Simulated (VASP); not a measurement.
Computed with r2SCAN meta-GGA, VASP's PBE PAW potentials (set 64) (plane waves; VASP).

VASP input:

**INCAR**
```
SYSTEM = Cr
PREC = Accurate; ENCUT = 520; LREAL = F
LASPH = T
EDIFF = 1E-6; NELM = 100; ALGO = Normal
LMAXMIX = 4; LMIXTAU = T
ISMEAR = 1; SIGMA = 0.1
METAGGA = R2SCAN
MAGMOM = 2.7 -2.7
ISPIN = 2
IBRION = 2; NSW = 60; ISIF = 3
EDIFFG = -0.01
LWAVE = F; LCHARG = F; LORBIT = 10
```

### KPOINTS
```
Regular mesh
0
G
 11 11 11
0 0 0
```

File POSCAR:
```
Cr
1
    2.9679528283     0.0000000000     0.0000000000
    0.0000000000     2.9679528283     0.0000000000
   -0.0000000000     0.0000000000     2.9679528283
Cr
2
Direct
  0.0000000000   0.0000000000   0.0000000000
  0.5000000000   0.5000000000   0.5000000000
```

POTCAR, in this order: Cr_pv (PBE.64 set). Program: vasp_std.

Problem. Estimate the energy per atom (σ→0), cell moment, band gap (on the k-mesh).

Solution. 
- energy per atom (σ→0): -15.074 eV/atom
- cell moment: 0.00 μB
- band gap (on the k-mesh): none (metal, semimetal or under 0.01 eV)

### OSZICAR
```
...
DAV:  13    -0.301481641900E+02    0.38991E-03   -0.79339E-04  4400   0.328E-01    0.840E-02
DAV:  14    -0.301481448761E+02    0.19314E-04   -0.45585E-04  4440   0.134E-01    0.128E-01
DAV:  15    -0.301481726183E+02   -0.27742E-04   -0.75947E-05  3952   0.112E-01    0.660E-02
DAV:  16    -0.301481554879E+02    0.17130E-04   -0.86598E-06  5160   0.228E-02    0.320E-02
DAV:  17    -0.301481376988E+02    0.17789E-04   -0.68956E-07  2256   0.773E-03    0.678E-03
DAV:  18    -0.301481424572E+02   -0.47583E-05   -0.29433E-07  1968   0.656E-03    0.246E-03
DAV:  19    -0.301481427262E+02   -0.26903E-06   -0.13614E-07  1920   0.270E-03
   1 F= -.30148143E+02 E0= -.30148069E+02  d E =-.301481E+02  mag=    -0.0000
```

The compound is Cr in the bcc, AFM order structure. It was relaxed first, which changed the volume by +9 %. The start is the result of an earlier pass.
